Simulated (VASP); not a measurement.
Computed with LDA (Ceperley-Alder, Perdew-Zunger), VASP's LDA PAW potentials (set 64) (plane waves; VASP).

A VASP calculation is set up with these files.

### QPOINTS
```
k-points along high-symmetry lines
13
Line-mode
Cartesian
  0.000000   0.000000   0.000000 ! GAMMA
  0.000000   0.245167   0.000000 ! X

  0.000000   0.245167   0.000000 ! X
  0.061292   0.245167   0.061292 ! U

  0.183876   0.183876   0.000000 ! K
  0.000000   0.000000   0.000000 ! GAMMA

  0.000000   0.000000   0.000000 ! GAMMA
  0.122584   0.122584   0.122584 ! L

  0.122584   0.122584   0.122584 ! L
  0.122584   0.245167   0.000000 ! W

  0.122584   0.245167   0.000000 ! W
  0.000000   0.245167   0.000000 ! X
```

File POSCAR:
```
Au
1
    0.0000000000     8.1576913632     8.1576913632
    8.1576913632     0.0000000000     8.1576913632
    8.1576913632     8.1576913632     0.0000000000
Au
64
Direct
  0.0000000000   0.0000000000   0.0000000000
  0.0000000000   0.0000000000   0.2500000000
  0.0000000000   0.0000000000   0.5000000000
  0.0000000000   0.0000000000   0.7500000000
  0.0000000000   0.2500000000   0.0000000000
  0.0000000000   0.2500000000   0.2500000000
  0.0000000000   0.2500000000   0.5000000000
  0.0000000000   0.2500000000   0.7500000000
  0.0000000000   0.5000000000   0.0000000000
  0.0000000000   0.5000000000   0.2500000000
  0.0000000000   0.5000000000   0.5000000000
  0.0000000000   0.5000000000   0.7500000000
  0.0000000000   0.7500000000   0.0000000000
  0.0000000000   0.7500000000   0.2500000000
  0.0000000000   0.7500000000   0.5000000000
  0.0000000000   0.7500000000   0.7500000000
  0.2500000000   0.0000000000   0.0000000000
  0.2500000000   0.0000000000   0.2500000000
  0.2500000000   0.0000000000   0.5000000000
  0.2500000000   0.0000000000   0.7500000000
  0.2500000000   0.2500000000   0.0000000000
  0.2500000000   0.2500000000   0.2500000000
  0.2500000000   0.2500000000   0.5000000000
  0.2500000000   0.2500000000   0.7500000000
  0.2500000000   0.5000000000   0.0000000000
  0.2500000000   0.5000000000   0.2500000000
  0.2500000000   0.5000000000   0.5000000000
  0.2500000000   0.5000000000   0.7500000000
  0.2500000000   0.7500000000   0.0000000000
  0.2500000000   0.7500000000   0.2500000000
  0.2500000000   0.7500000000   0.5000000000
  0.2500000000   0.7500000000   0.7500000000
  0.5000000000   0.0000000000   0.0000000000
  0.5000000000   0.0000000000   0.2500000000
  0.5000000000   0.0000000000   0.5000000000
  0.5000000000   0.0000000000   0.7500000000
  0.5000000000   0.2500000000   0.0000000000
  0.5000000000   0.2500000000   0.2500000000
  0.5000000000   0.2500000000   0.5000000000
  0.5000000000   0.2500000000   0.7500000000
  0.5000000000   0.5000000000   0.0000000000
  0.5000000000   0.5000000000   0.2500000000
  0.5000000000   0.5000000000   0.5000000000
  0.5000000000   0.5000000000   0.7500000000
  0.5000000000   0.7500000000   0.0000000000
  0.5000000000   0.7500000000   0.2500000000
  0.5000000000   0.7500000000   0.5000000000
  0.5000000000   0.7500000000   0.7500000000
  0.7500000000   0.0000000000   0.0000000000
  0.7500000000   0.0000000000   0.2500000000
  0.7500000000   0.0000000000   0.5000000000
  0.7500000000   0.0000000000   0.7500000000
  0.7500000000   0.2500000000   0.0000000000
  0.7500000000   0.2500000000   0.2500000000
  0.7500000000   0.2500000000   0.5000000000
  0.7500000000   0.2500000000   0.7500000000
  0.7500000000   0.5000000000   0.0000000000
  0.7500000000   0.5000000000   0.2500000000
  0.7500000000   0.5000000000   0.5000000000
  0.7500000000   0.5000000000   0.7500000000
  0.7500000000   0.7500000000   0.0000000000
  0.7500000000   0.7500000000   0.2500000000
  0.7500000000   0.7500000000   0.5000000000
  0.7500000000   0.7500000000   0.7500000000
```

### INCAR
```
! general
SYSTEM          =Au
PREC            =Accurate
ENCUT           =400
LREAL           =.False.
LASPH           =.True.

! electronic loop
EDIFF           =1E-7
NELM            =100
ALGO            =Normal
LMAXMIX         =6

! smearing
ISMEAR          =1
SIGMA           =0.1

! ions
IBRION          =6
NSW             =1
ISIF            =2
POTIM           =0.015
NFREE           =2

! output
LWAVE           =.False.
LCHARG          =.False.

! other
LPHON_DISPERSION=.True.
```

**KPOINTS**
```
Regular mesh
0
Gamma
3 3 3
```

POTCAR, in this order: Au (LDA.64 set). Program: vasp_std.

Output of the run:

File OSZICAR:
```
       N       E                     dE             d eps       ncg     rms          rms(c)
DAV:   1     0.436004098663E+04    0.43600E+04   -0.30899E+05  3376   0.132E+03
DAV:   2    -0.114287943289E+03   -0.44743E+04   -0.42510E+04  3608   0.330E+02
DAV:   3    -0.301880855460E+03   -0.18759E+03   -0.18100E+03  3608   0.635E+01
DAV:   4    -0.304749191051E+03   -0.28683E+01   -0.28484E+01  3666   0.767E+00
DAV:   5    -0.304787188809E+03   -0.37998E-01   -0.37930E-01  3570   0.848E-01    0.783E+01
DAV:   6    -0.285336570700E+03    0.19451E+02   -0.50065E+01  3478   0.131E+01    0.484E+01
DAV:   7    -0.283923418708E+03    0.14132E+01   -0.70829E+00  3490   0.466E+00    0.154E+01
DAV:   8    -0.283662745854E+03    0.26067E+00   -0.10793E+00  3468   0.198E+00    0.262E+00
DAV:   9    -0.283661864356E+03    0.88150E-03   -0.58432E-03  3522   0.146E-01    0.132E-01
DAV:  10    -0.283661975903E+03   -0.11155E-03   -0.12503E-04  3596   0.194E-02    0.326E-02
DAV:  11    -0.283661970660E+03    0.52432E-05   -0.54158E-05  3514   0.133E-02    0.572E-03
DAV:  12    -0.283661970772E+03   -0.11200E-06   -0.27940E-07  2708   0.888E-04    0.304E-03
DAV:  13    -0.283661970829E+03   -0.57094E-07   -0.29075E-08  1838   0.296E-04
   1 F= -.28366197E+03 E0= -.28366888E+03  d E =0.207282E-01
 Found     1 degrees of freedom:
       N       E                     dE             d eps       ncg     rms          rms(c)
DAV:   1    -0.283660222009E+03    0.17488E-02   -0.14436E+00  5100   0.154E+00    0.108E-01
DAV:   2    -0.283661382109E+03   -0.11601E-02   -0.11680E-02  5288   0.189E-01    0.703E-02
DAV:   3    -0.283661314773E+03    0.67336E-04   -0.21707E-04  5290   0.226E-02    0.513E-02
DAV:   4    -0.283661275877E+03    0.38896E-04   -0.23359E-04  5272   0.204E-02    0.125E-02
DAV:   5    -0.283661274375E+03    0.15023E-05   -0.61097E-06  5290   0.980E-03    0.844E-03
DAV:   6    -0.283661273475E+03    0.89953E-06   -0.14505E-06  5264   0.317E-03    0.413E-03
DAV:   7    -0.283661273000E+03    0.47551E-06   -0.22861E-06  5178   0.193E-03    0.654E-04
DAV:   8    -0.283661273001E+03   -0.15425E-08   -0.59805E-08  3056   0.558E-04
   2 F= -.28366127E+03 E0= -.28366818E+03  d E =0.207255E-01
       N       E                     dE             d eps       ncg     rms          rms(c)
DAV:   1    -0.283657600048E+03    0.36730E-02   -0.51379E+00  5064   0.273E+00    0.210E-01
DAV:   2    -0.283661650220E+03   -0.40502E-02   -0.40909E-02  5272   0.355E-01    0.138E-01
DAV:   3    -0.283661401584E+03    0.24864E-03   -0.79481E-04  5328   0.429E-02    0.962E-02
DAV:   4    -0.283661287223E+03    0.11436E-03   -0.80699E-04  5256   0.377E-02    0.242E-02
DAV:   5    -0.283661278180E+03    0.90425E-05   -0.25280E-05  5272   0.174E-02    0.155E-02
DAV:   6    -0.283661274455E+03    0.37250E-05   -0.69100E-06  5248   0.595E-03    0.708E-03
DAV:   7    -0.283661272998E+03    0.14574E-05   -0.73021E-06  5248   0.341E-03    0.111E-03
DAV:   8    -0.283661273003E+03   -0.53114E-08   -0.17468E-07  3818   0.938E-04
   3 F= -.28366127E+03 E0= -.28366818E+03  d E =0.207255E-01
```

### OUTCAR
```
------------------------ aborting loop because EDIFF is reached ----------------------------------------
  FORCE on cell =-STRESS in cart. coord.  units (eV):
  Direction    XX          YY          ZZ          XY          YZ          ZX
  --------------------------------------------------------------------------------------
  Total      -25.6528933    -25.6534529    -25.6534529     -0.0000000      0.0000000     -0.0000000
  in kB      -37.8542922    -37.8551180    -37.8551180     -0.0000000      0.0000000     -0.0000000
  external PRESSURE =     -37.8548427 kB  Pullay stress =       0.0000000 kB
  volume of cell :     1085.75
      direct lattice vectors                 reciprocal lattice vectors
     0.000000000  8.157691363  8.157691363    -0.061291851  0.061291851  0.061291851
     8.157691363  0.000000000  8.157691363     0.061291851 -0.061291851  0.061291851
     8.157691363  8.157691363  0.000000000     0.061291851  0.061291851 -0.061291851
 POSITION                                       TOTAL-FORCE (eV/Angst)
 -----------------------------------------------------------------------------------
     -0.01500      0.00000      0.00000         0.093575      0.000000     -0.000000
      2.03942      2.03942      0.00000        -0.013834     -0.017232     -0.000000
      4.07885      4.07885      0.00000         0.001508      0.001728     -0.000000
      6.11827      6.11827      0.00000        -0.014557     -0.018217     -0.000000
      2.03942      0.00000      2.03942        -0.013834      0.000000     -0.017232
      4.07885      2.03942      2.03942        -0.000512     -0.000115     -0.000115
      6.11827      4.07885      2.03942        -0.000185     -0.000119      0.000196
      8.15769      6.11827      2.03942         0.006258      0.000026     -0.000026
      4.07885      0.00000      4.07885         0.001508      0.000000      0.001728
      6.11827      2.03942      4.07885        -0.000185      0.000196     -0.000119
      8.15769      4.07885      4.07885        -0.000127      0.000000     -0.000000
     10.19711      6.11827      4.07885        -0.000186      0.000196     -0.000115
      6.11827      0.00000      6.11827        -0.014557      0.000000     -0.018217
      8.15769      2.03942      6.11827         0.006258     -0.000026      0.000026
     10.19711      4.07885      6.11827        -0.000186     -0.000115      0.000196
     12.23654      6.11827      6.11827        -0.000497     -0.000120     -0.000120
      0.00000      2.03942      2.03942         0.006258     -0.000026     -0.000026
      2.03942      4.07885      2.03942        -0.000186     -0.000115     -0.000196
      4.07885      6.11827      2.03942        -0.000497     -0.000120      0.000120
      6.11827      8.15769      2.03942        -0.014557      0.000000      0.018217
      2.03942      2.03942      4.07885        -0.000186     -0.000196     -0.000115
      4.07885      4.07885      4.07885         0.000357     -0.000000     -0.000000
      6.11827      6.11827      4.07885        -0.000185     -0.000196      0.000119
      8.15769      8.15769      4.07885         0.000513      0.000000     -0.000015
      4.07885      2.03942      6.11827        -0.000497      0.000120     -0.000120
      6.11827      4.07885      6.11827        -0.000185      0.000119     -0.000196
      8.15769      6.11827      6.11827        -0.000120      0.000003      0.000003
     10.19711      8.15769      6.11827        -0.000015      0.000000      0.000114
      6.11827      2.03942      8.15769        -0.014557      0.018217     -0.000000
      8.15769      4.07885      8.15769         0.000513     -0.000015     -0.000000
     10.19711      6.11827      8.15769        -0.000015      0.000114     -0.000000
     12.23654      8.15769      8.15769        -0.004216      0.000000     -0.000000
      0.00000      4.07885      4.07885        -0.000127      0.000000     -0.000000
      2.03942      6.11827      4.07885        -0.000186      0.000196      0.000115
      4.07885      8.15769      4.07885         0.001508      0.000000     -0.001728
      6.11827     10.19711      4.07885        -0.000185      0.000196      0.000119
      2.03942      4.07885      6.11827        -0.000186      0.000115      0.000196
      4.07885      6.11827      6.11827        -0.000512      0.000115      0.000115
      6.11827      8.15769      6.11827        -0.000009      0.000000     -0.000122
      8.15769     10.19711      6.11827        -0.000120     -0.000003      0.000003
      4.07885      4.07885      8.15769         0.001508     -0.001728     -0.000000
      6.11827      6.11827      8.15769        -0.000009     -0.000122     -0.000000
      8.15769      8.15769      8.15769         0.002353      0.000000     -0.000000
     10.19711     10.19711      8.15769        -0.000015     -0.000114     -0.000000
      6.11827      4.07885     10.19711        -0.000185      0.000119      0.000196
      8.15769      6.11827     10.19711        -0.000120      0.000003     -0.000003
     10.19711      8.15769     10.19711        -0.000015      0.000000     -0.000114
     12.23654     10.19711     10.19711        -0.000497      0.000120      0.000120
      0.00000      6.11827      6.11827         0.006258      0.000026      0.000026
      2.03942      8.15769      6.11827        -0.013834      0.000000      0.017232
      4.07885     10.19711      6.11827        -0.000512     -0.000115      0.000115
      6.11827     12.23654      6.11827        -0.000185     -0.000119     -0.000196
      2.03942      6.11827      8.15769        -0.013834      0.017232     -0.000000
      4.07885      8.15769      8.15769        -0.004143      0.000000     -0.000000
      6.11827     10.19711      8.15769        -0.000009      0.000122     -0.000000
      8.15769     12.23654      8.15769         0.000513      0.000015     -0.000000
      4.07885      6.11827     10.19711        -0.000512      0.000115     -0.000115
      6.11827      8.15769     10.19711        -0.000009      0.000000      0.000122
      8.15769     10.19711     10.19711        -0.000120     -0.000003     -0.000003
     10.19711     12.23654     10.19711        -0.000186      0.000115     -0.000196
      6.11827      6.11827     12.23654        -0.000185     -0.000196     -0.000119
      8.15769      8.15769     12.23654         0.000513      0.000000      0.000015
     10.19711     10.19711     12.23654        -0.000186     -0.000196      0.000115
     12.23654     12.23654     12.23654         0.000357      0.000000     -0.000000
 -----------------------------------------------------------------------------------
    total drift:                                0.000712      0.000000      0.000000
  FREE ENERGIE OF THE ION-ELECTRON SYSTEM (eV)
  ---------------------------------------------------
  free  energy   TOTEN  =      -283.6612730030 eV

  energy  without entropy=     -283.6819984907  energy(sigma->0) =     -283.66818150
```
(Selected blocks of OUTCAR.)

The cell is a supercell, built from Au (fcc).
